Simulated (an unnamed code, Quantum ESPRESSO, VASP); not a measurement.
**One structure in several programs: Ga₂HgTe₄ (I-4, lowered to P1 by moving the atoms; 7 atoms in the cell)**

Self-consistent single point, at a second geometry (atoms moved at random). First geometry:

```xyz
7
Lattice="-3.1016 3.1016 5.9590 3.1016 -3.1016 5.9590 3.1016 3.1016 -5.9590" Properties=species:S:1:pos:R:3 pbc="T T T"
Ga     0.0000     0.0000     5.9590
Ga     3.1016     0.0000     2.9795
Hg     0.0000     0.0000     0.0000
Te    -1.3974     1.5244     4.3165
Te     1.5244     1.3974     7.6014
Te     4.4990     1.5772    -1.6424
Te     1.5772     1.7042     1.6424
```

Second geometry:
```xyz
7
Lattice="-3.1016 3.1016 5.9590 3.1016 -3.1016 5.9590 3.1016 3.1016 -5.9590" Properties=species:S:1:pos:R:3 pbc="T T T"
Ga    -0.0356     0.0355     5.9422
Ga     3.1236     0.0358     2.9542
Hg    -0.0082    -0.0307     0.0097
Te    -1.3825     1.5046     4.3548
Te     1.5048     1.3826     7.5850
Te     4.4953     1.6062    -1.6247
Te     1.6076     1.6692     1.6353
```

Shared settings, as the unnamed code writes them: kpoints.mp_grid.grid = 3 3 3; scf.occupations.method = fermi_dirac; scf.occupations.width = 0.01 eV. Potentials and cutoffs stand in the table.

```csv
code,model,ΔF from the first geometry (meV/atom),pressure (GPa),largest force (eV/Å),gap on the mesh (eV),cutoff
unnamed code,"PBEsol, PAW files made with PBE",8.0,-0.54,0.671,0.685,default
VASP,"PBEsol, VASP's PBE PAW potentials (set 64)",8.2,-0.55,0.676,0.667,300 eV
Quantum ESPRESSO,"PBEsol, GBRV 1.5 ultrasoft (PBESOL) pseudopotentials",8.7,-0.43,0.703,0.669,50 Ry
```

Size of the force on each atom (eV/Å): Sizes of forces hide their directions.

| code | Ga1 | Ga2 | Hg3 | Te4 | Te5 | Te6 | Te7 |
|---|---|---|---|---|---|---|---|
| unnamed code | 0.562 | 0.431 | 0.133 | 0.671 | 0.210 | 0.233 | 0.379 |
| VASP | 0.565 | 0.433 | 0.136 | 0.676 | 0.217 | 0.231 | 0.386 |
| Quantum ESPRESSO | 0.575 | 0.441 | 0.139 | 0.703 | 0.241 | 0.232 | 0.410 |

Gaps are read on the mesh.

Spin-orbit coupling is off in all three programs; with Hg and Te it would change the gap.

The spread over the programs that give each value: ΔF from the first geometry within 0.7 meV/atom; pressure within 0.12 GPa; largest force within 0.032 eV/Å; gap on the mesh within 0.018 eV.

The unnamed code's pressure is given at a fixed set of plane waves, as the other plane-wave codes print theirs; with its correction for the finite basis it is -0.51 GPa.

VASP's run is marked for a possible Pulay error in its stress at this cutoff; no cutoff test was made.

The starting cell comes from a database of computed structures (which also holds hypothetical and non-ambient phases and stackings), without a prior relaxation at this level. For this run, on top of that: atoms moved at random.

Left out of this page: GPAW, CP2K and SIESTA (not drawn, or without a comparable value).

Keys are those of the unnamed code.
